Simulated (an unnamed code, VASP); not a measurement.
## ZnS (ZnS, zinc blende or diamond type, a = 5.45 A): VASP beside the unnamed code

One calculation is typed for both programs; each brings its own data sets. How far apart do they land? The cell is taken from a series of runs on this material, whose earlier steps may have relaxed, scaled, displaced or heated it; both programs get it as it stands.

Calculated with the unnamed code; plane waves, with VASP 6.6.1 beside it; PBE.

**1. The starting structure**

It takes space group F-43m (No. 216, cubic). The conventional cell has a = 5.450 Å, b = 5.450 Å, c = 5.450 Å, α = 90.00°, β = 90.00°, γ = 90.00°. Nearest to Zn lie 4 S at 2.36 Å. Nearest to S lie 4 Zn at 2.36 Å. Farther neighbours and most contacts between anions are not listed.

**2. The unnamed code: single point, PBE**

The unnamed code runs on its default PAW (the set named soft_2) files.

A single point takes one fixed geometry, so differences don't come from the geometry; what else differs is listed under the comparison.

input.yaml

```yaml
crystal:
  lattice:
    - [3.8537319575, 0.0, 0.0]
    - [0.0, 3.8537319575, 0.0]
    - [0.0, 0.0, 5.45]
  atoms:
    - { symbol: Zn, position: [0.0, 0.0, 0.0] }
    - { symbol: S, position: [0.5, 0.0, 0.25] }
    - { symbol: Zn, position: [0.5, 0.5, 0.5] }
    - { symbol: S, position: [0.0, 0.5, 0.75] }
kpoints:
  mp_grid: { grid: [6, 6, 6] }
hamiltonian:
  xc: pbe
scf:
  occupations: { method: fixed }
  convergence: { dr2_threshold: 1.0e-09 }
output:
  transmission:
    leads: [[0, 0]]
    kpoints: [[0, 0], [0.5, 0], [0.5, 0.5], [0.25, 0]]
    e_range: [-1.92, 4.48]
    de: 0.16
```

The run is started by

```bash
$ dft run input.yaml --threads 2 --pin off --max-ram 4096MiB --backend cpu --events-out ev --progress --plain --runs-dir out
```

Numbers of over 12 decimals in the logs are rounded to 6 here.

Output:

```text
Engine: dft, aarch64-unknown-linux-gnu
Pseudopotentials: kind: paw
Pseudopotential: Zn, paw, valence charge 12, recommended cutoff 420 eV (normal), Zn.paw
Pseudopotential: S, paw, valence charge 6, recommended cutoff 420 eV (normal), S.paw
Functional definition: PBE
  parameter kappa = 0.804
  parameter beta = 0.066725
  exchange = pbe_x(kappa = kappa, mu = beta*pi^2/3)
  correlation = pbe_c(beta = beta)
Crystal: 4 atoms, lattice volume = 80.939 Å³
Basis set: ecut = 420 eV, 1539 PW (Γ)
Bands: 22, of which v1, the nominal top of the filled ones, is band 18 counted from 1 (17 counted from 0)
Symmetry: 16 space group operations
Space group: F-43m (ITA 216), of the structure as read, at distance tolerance 4.3e-5 Å
k-points: 40 of 216 (time reversal used)
Non-local potential: Zn, projectors of the file, l = 0: 2, l = 1: 2, l = 2: 3, l = 3: 1
Non-local potential: S, projectors of the file, l = 0: 2, l = 1: 2, l = 2: 2
PAW form: soft (Blöchl's): semilocal exchange-correlation on the pseudo side does not see the compensation charge
PAW one-centre angular grid: Zn, 590 points (default); XC on 64 Gauss nodes
PAW one-centre angular grid: S, 110 points (default); XC on 64 Gauss nodes
Initial density: superposition of atomic densities (neutral atoms: chi_scale 0, normalization atom), corrected by the library's trained network
Initial wavefunctions: pseudopotential atomic-orbital guess
Functional: x = pbe(κ = 0.804, μ = 0.219515), c = pbe(β = 0.066725)
SCF iter   1: F=—  HF=-8445.466330 eV  |F-HF|=—  |Δ(HF+E_count)|=         —  Δρ=6.19e-4  dr2=4.34e-4  ethr=1.77e-3  ⟨swp⟩=5.0  Hψ=3740  notcnv=0  defer=65
preconditioner: auto → Resta (q_TF=auto, 2.384 Å⁻¹)  ε∞=6.5  [insulator: Δε(μ)=1.993 eV  Ē_g=10.513 eV  n_scr=20 (ndim 8)  ℏωp=24.8 eV  f_vac=0.032  ε∞_Penn≈6.5]
SCF iter   2: F=—  HF=-8445.466677 eV  |F-HF|=—  |Δ(HF+E_count)|=   3.47e-4  Δρ=4.84e-4  dr2=1.82e-4  ethr=1.21e-6  ⟨swp⟩=2.9  Hψ=2194  notcnv=0  defer=79
SCF iter   3: F=—  HF=-8445.466752 eV  |F-HF|=—  |Δ(HF+E_count)|=   7.49e-5  Δρ=3.55e-4  dr2=5.04e-5  ethr=5.04e-7  ⟨swp⟩=2.0  Hψ=1638  notcnv=0  defer=79
SCF iter   4: F=—  HF=-8445.466718 eV  |F-HF|=—  |Δ(HF+E_count)|=   3.43e-5  Δρ=9.01e-5  dr2=5.42e-6  ethr=1.40e-7  ⟨swp⟩=2.0  Hψ=1520  notcnv=0  defer=1
SCF iter   5: F=—  HF=-8445.466719 eV  |F-HF|=—  |Δ(HF+E_count)|=   1.07e-6  Δρ=3.12e-5  dr2=8.45e-7  ethr=1.51e-8  ⟨swp⟩=2.2  Hψ=1472  notcnv=0
SCF iter   6: F=—  HF=-8445.466719 eV  |F-HF|=—  |Δ(HF+E_count)|=   4.89e-7  Δρ=1.00e-5  dr2=8.02e-8  ethr=2.35e-9  ⟨swp⟩=2.0  Hψ=1600  notcnv=0
SCF iter   7: F=—  HF=-8445.466719 eV  |F-HF|=—  |Δ(HF+E_count)|=   1.23e-7  Δρ=2.30e-6  dr2=4.43e-9  ethr=2.23e-10  ⟨swp⟩=2.1  Hψ=1567  notcnv=0
SCF iter   8: F=-8445.466719 eV  HF=-8445.466719 eV  |F-HF|=4.00e-11  |Δ(HF+E_count)|=   4.03e-9  Δρ=4.26e-7  dr2=1.16e-10  ethr=2.78e-12  ⟨swp⟩=4.4  Hψ=3180  notcnv=0
SCF 1 converged in 8 iterations: F = -8445.466719 eV  dr2 = 1.16e-10
  greatest PAW one-centre occupation: 0.983 electrons in one spin orbital (limit 2), on the Zn atom at site 2 (counted from 0), in its partial waves of l = 2
transmission: 7 of 28 steps passed
transmission: 14 of 28 steps passed
transmission: 21 of 28 steps passed
transmission: 28 of 28 steps passed
SCF converged after 8 iterations
Free energy (F): -8445.466719 eV
Harris-Foulkes:  -8445.466719 eV  (|F-HF|=4.00e-11)
Internal energy: -8445.466719 eV  (E = F + TS)
E sigma→0 (E₀):  -8445.466719 eV
Fermi energy:    5.461568 eV
--- Per-component energies (eV) ---
  E_band       = 1.492904
  E_kinetic    = 475.427097
  E_local      = -4114.970010  (includes V_loc(G=0)·N_el)
  E_nonlocal   = 1285.878218
  E_hartree    = 1719.514481
  E_xc         = -468.120626
  E_vxc        = -278.193459  (∫ρ·V_xc dr)
  E_paw        = -4857.594539  (= ΣΔE_a)
  E_vpaw       = -805.677280  (= ΣTr[D̂ρ^β])
  E_aug_tail   = -0.000716  (compensation charges beyond the density's cutoff)
  E_ewald      = -2485.600625
  E_smearing   = -0.000000  (= −TS)
  E_closure    = -0.000000  (closes the sum)
  Σ components = -8445.466719   (vs F -8445.466719, Δ=0.00e0)
--- Band table (eV; the first three rows and the last of 40) ---
  k-point 0: bands = [... 14 lower, 3.3319, 5.4613, 5.4616, 5.4616, 7.4610, 8.9207, 9.5281, 11.8478]
  k-point 1: bands = [... 14 lower, 3.4524, 4.8802, 5.2769, 5.2769, 8.1022, 9.0524, 9.6435, 11.4979]
  k-point 2: bands = [... 14 lower, 3.7894, 3.8983, 4.8221, 4.8221, 9.1664, 9.4322, 9.8993, 10.7653]
  k-point 39: bands = [... 14 lower, 2.8344, 2.8344, 2.8456, 2.8456, 11.1577, 11.1577, 11.3707, 11.3707]
--- Transmission ---
  basis      : 137 plane waves across, 7 finite elements along
  points     : 4, as listed
  energies   : 41 from -1.920000 to 4.480000 eV about the Fermi level, 0.160000 eV apart; the leads are filled to 0.999713 eV, and channels, transmission and decay are at 0.960000 eV
  crystal 0  : S2Zn2, at the sites [0, 0], period 5.4500 Å: whole cells are its period
    offset         : up to 0.0000 Å between an atom of the period and one for which it stands
    channels       : 0.000000e0 a spin
    conductance    : none, the energies end too early or step too widely for 300 K: set another output.transmission.e_range or a lower de, or, where they end at an eighth of basis.ecutwfc, a higher one
    slowest decay  : 0.1499 /Å at (0.0000, 0.0000)
```

Run time: 13 s. Hardware: 2 threads of Arm Neoverse V2, shared host; peak memory 0.45 GiB.

The column dr2 measures how far the density is from self-consistency, as an energy; F and HF (Harris–Foulkes) agree once it is small.

**3. VASP: single point, PBE**

The same cell, functional and mesh now go to VASP, with its own data sets.

Lines of VASP's logs that name or quote its potential files are left out.

INCAR

```
SYSTEM = ZnS
PREC = Accurate
ENCUT = 400
EDIFF = 1E-06
NELM = 120
ISMEAR = 0
SIGMA = 0.01
LREAL = .FALSE.
ALGO = Normal
GGA = PE
NBANDS = 24
LORBIT = 11
LWAVE = .FALSE.
LCHARG = .FALSE.
ISIF = 2
LASPH = .TRUE.
GGA_COMPAT = .FALSE.
EFERMI = MIDGAP
```

POSCAR

```
ZnS
1.0
    3.8537319575      0.0000000000      0.0000000000
    0.0000000000      3.8537319575      0.0000000000
    0.0000000000      0.0000000000      5.4500000000
Zn S
2 2
Direct
    0.0000000000      0.0000000000      0.0000000000
    0.5000000000      0.5000000000      0.5000000000
    0.5000000000      0.0000000000      0.2500000000
    0.0000000000      0.5000000000      0.7500000000
```

KPOINTS

```
Automatic mesh
0
Gamma
6 6 6
0 0 0
```

PAW data sets: Zn and S (PBE family, release 64).

The run is started by

```bash
$ mpirun -np 1 vasp_std
```

Output:

```text
[banner, memory and clock lines left out]
running    1 mpi-ranks, on    1 nodes
 distrk:  each k-point on    1 cores,    1 groups
 distr:  one band on    1 cores,    1 groups

 POSCAR found type information on POSCAR ZnS
 POSCAR found :  2 types and       4 ions
 LDA part: xc-table for (Slater+PW92), standard interpolation
 POSCAR, INCAR and KPOINTS ok, starting setup
 FFT: planning ... GRIDC
 FFT: planning ... GRID_SOFT
 FFT: planning ... GRID
 WAVECAR not read
 entering main loop
       N       E                     dE             d eps       ncg     rms          rms(c)
DAV:   1     0.212291635275E+03    0.21229E+03   -0.15164E+04  1936   0.150E+03
DAV:   2     0.432144766010E+01   -0.20797E+03   -0.20088E+03  2080   0.323E+02
DAV:   3    -0.142029594896E+02   -0.18524E+02   -0.18439E+02  2344   0.101E+02
DAV:   4    -0.145487004512E+02   -0.34574E+00   -0.34557E+00  2264   0.145E+01
DAV:   5    -0.145552450785E+02   -0.65446E-02   -0.65440E-02  2368   0.189E+00    0.931E+00
DAV:   6    -0.137001154129E+02    0.85513E+00   -0.18917E+00  3024   0.389E+01    0.722E+00
DAV:   7    -0.137069219497E+02   -0.68065E-02   -0.13882E+00  2112   0.679E+00    0.346E+00
DAV:   8    -0.136993091070E+02    0.76128E-02   -0.57030E-02  2632   0.293E+00    0.104E+00
DAV:   9    -0.136998831808E+02   -0.57407E-03   -0.10814E-02  2616   0.182E+00    0.230E-01
DAV:  10    -0.137000557173E+02   -0.17254E-03   -0.99738E-04  2344   0.362E-01    0.105E-01
DAV:  11    -0.137002720503E+02   -0.21633E-03   -0.40733E-04  2112   0.124E-01    0.889E-02
DAV:  12    -0.137002679861E+02    0.40642E-05   -0.11787E-05  2448   0.317E-02    0.677E-03
DAV:  13    -0.137002702929E+02   -0.23068E-05   -0.44242E-06  2000   0.189E-02    0.419E-03
DAV:  14    -0.137002702993E+02   -0.64642E-08   -0.24813E-07  1432   0.539E-03
   1 F= -.13700270E+02 E0= -.13700270E+02  d E =0.000000E+00
```

From OUTCAR (step 3):

```text
ion  position               nearest neighbor table
   1  0.000  0.000  0.000-   3 2.36   4 2.36   4 2.36   3 2.36
   2  0.500  0.500  0.500-   3 2.36   4 2.36   3 2.36   4 2.36
   3  0.500  0.000  0.250-   1 2.36   2 2.36   2 2.36   1 2.36
   4  0.000  0.500  0.750-   1 2.36   2 2.36   1 2.36   2 2.36

  LATTYP: Found a simple tetragonal cell.
 ALAT       =     3.8537319575
 C/A-ratio  =     1.4142135624

 Subroutine GETGRP returns: Found  8 space group operations
 (whereof  8 operations were pure point group operations)

The static configuration has the point symmetry D_2d.

 Found     40 irreducible k-points:

   k-points           NKPTS =     40   k-points in BZ     NKDIM =     40   number of bands    NBANDS=     24

   dimension x,y,z NGX =    28 NGY =   28 NGZ =   36
   dimension x,y,z NGXF=    56 NGYF=   56 NGZF=   72

   ENCUT  =  400.0 eV  29.40 Ry    5.42 a.u.   6.28  6.28  8.89*2*pi/ulx,y,z

   NELECT =      36.0000    total number of electrons

 k-points in reciprocal lattice and weights: Automatic mesh
   0.00000000  0.00000000  0.00000000       0.005
   0.16666667  0.00000000  0.00000000       0.019
   0.33333333  0.00000000  0.00000000       0.019
   0.50000000  0.00000000  0.00000000       0.009
   0.16666667  0.16666667  0.00000000       0.019
   0.33333333  0.16666667  0.00000000       0.037
   0.50000000  0.16666667  0.00000000       0.019
   0.33333333  0.33333333  0.00000000       0.019
   0.50000000  0.33333333  0.00000000       0.019
[...]
0.50000000  0.33333333  0.50000000       0.019
   0.50000000  0.50000000  0.50000000       0.005

 average (electrostatic) potential at core
       1 -36.4282       2 -36.4282       3 -88.7536       4 -88.7536

 E-fermi :   2.8756

 k-point     1 :       0.0000    0.0000    0.0000
  band No.  band energies     occupation
    ...
     14      -0.2545      2.00000
     15      -0.2545      2.00000
     16       1.8744      2.00000
     17       1.8747      2.00000
     18       1.8747      2.00000
     19       3.8765      0.00000
     20       5.3377      0.00000
     21       5.9467      0.00000
     22       8.2853      0.00000
     23       8.2853      0.00000
    ...

 k-point     2 :       0.1667    0.0000    0.0000
  band No.  band energies     occupation
    ...
     14      -0.8144      2.00000
     15      -0.0698      2.00000
     16       0.7207      2.00000
     17       1.4946      2.00000
     18       1.7930      2.00000
     19       4.8590      0.00000
     20       5.7631      0.00000
     21       6.8661      0.00000
     22       8.0281      0.00000
     23       8.4861      0.00000
    ...

 k-point     3 :       0.3333    0.0000    0.0000
  band No.  band energies     occupation
    ...
     14      -1.1554      2.00000
     15      -0.8284      2.00000
     16       0.4114      2.00000
     17       0.5254      2.00000
     18       1.5109      2.00000
     19       6.0144      0.00000
     20       6.3139      0.00000
     21       8.1271      0.00000
     22       8.3760      0.00000
     23       9.0122      0.00000
    ...

  Total       -0.1556161     -0.1556161     -0.1638723      0.0000000      0.0000000      0.0000000
  in kB       -3.0803887     -3.0803887     -3.2438192      0.0000000      0.0000000      0.0000000
  external PRESSURE =      -3.1348655 kB  Pullay stress =       0.0000000 kB

  energy-cutoff  :      400.00
  volume of cell :       80.94
      direct lattice vectors                 reciprocal lattice vectors
     3.853731957  0.000000000  0.000000000     0.259488727  0.000000000  0.000000000
     0.000000000  3.853731957  0.000000000     0.000000000  0.259488727  0.000000000
     0.000000000  0.000000000  5.450000000     0.000000000  0.000000000  0.183486239

 POSITION                                       TOTAL-FORCE (eV/Angst)
 -----------------------------------------------------------------------------------
      0.00000      0.00000      0.00000        -0.000000     -0.000000      0.000000
      1.92687      1.92687      2.72500         0.000000      0.000000     -0.000000
      1.92687      0.00000      1.36250        -0.000000     -0.000000      0.000000
      0.00000      1.92687      4.08750        -0.000000     -0.000000      0.000000
 -----------------------------------------------------------------------------------
    total drift:                                0.000000      0.000000      0.000000

  FREE ENERGIE OF THE ION-ELECTRON SYSTEM (eV)
  ---------------------------------------------------
  free  energy   TOTEN  =       -13.7002702993 eV

  energy  without entropy=      -13.7002702993  energy(sigma->0) =      -13.70027030

 total charge
# of ion       s       p       d       tot
------------------------------------------
    1        0.513   0.455   9.796  10.764
    2        0.513   0.455   9.796  10.764
    3        1.316   2.423   0.000   3.739
    4        1.316   2.423   0.000   3.739
--------------------------------------------------
tot          3.658   5.757  19.592  29.008

[... 3 further parts left out ...]
```

The run ends at a pressure of -0.31 GPa.

**4. Side by side**

Known differences besides the potentials themselves: fixed occupations in the unnamed code, narrow Gaussian smearing in VASP; the cutoff is 420 eV in the unnamed code and 400 eV in VASP. Total energies have different zeros and are not compared.

Compared:

| quantity | unnamed code | VASP | difference |
| --- | --- | --- | --- |
| gap on the k mesh (eV) | 1.999 | 2.002 | -0.002 |

A gap on the mesh is an upper bound, since the band edges may lie between its points.

**5. Outcome**

```json
{
  "difference in gap on the k mesh (single point, PBE)": "-0.0024 eV"
}
```

The difference in gap on the k mesh is -0.0024 eV (single point, PBE), within the 0.08 eV picked in this series as the mark of a large difference. Such differences can come from data sets, numerical settings and the points named under the comparisons, not from the functional's error against experiment.

[Lines on the potential files, build, host, timing and source positions are cut from VASP's logs without a mark.]

[Logs are printed without paths, hosts, clocks, repeated set-up lines and the standing remarks that a program may print on its own settings, such as how far it seeks lower states.]

[Hosts, paths, dates, database ids (printed as entryN), source tags and the programs' standing remarks are cut or masked in the printed files.]

[VASP runs that did not converge can be left out without a line of their own.]
